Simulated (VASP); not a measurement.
Input:

```
AlB2
1.0
    1.48704    -2.57564     0.00000
    1.48704     2.57564     0.00000
    0.00000     0.00000     3.23504
Al B
1 2
Direct
  0.00000   0.00000   0.00000
  0.33333   0.66667   0.50000
  0.66667   0.33333   0.50000
```

The numbers are results of LDA (Ceperley-Alder, Perdew-Zunger), VASP's LDA PAW potentials (set 64) (plane waves; VASP), not measurements. Settings: 520 eV cut-off, Gaussian smearing of 0.050 eV, potentials Al B.

Task: Give the energies of bands 2 to 7 at the high-symmetry points, in eV from the Fermi level.

Result: 
```csv
band,Γ,M,K,A,L,H
2,-5.39,-11.36,-10.10,-11.64,-9.65,-8.44
3,-1.75,-4.86,-9.64,-1.08,-7.16,-8.39
4,-1.75,-1.58,0.15,-1.08,-5.28,-5.43
5,-0.67,0.96,0.15,4.45,-4.16,-5.43
6,3.32,1.31,4.21,4.45,3.85,-1.70
7,3.32,3.36,4.21,6.41,4.76,8.95
```

It has no gap at this level: it comes out as a metal or semimetal.

The compound is AlB2 in the AlB2 type structure. It was relaxed first. The electron count is odd and the run is not spin-polarised, which forces a metal.
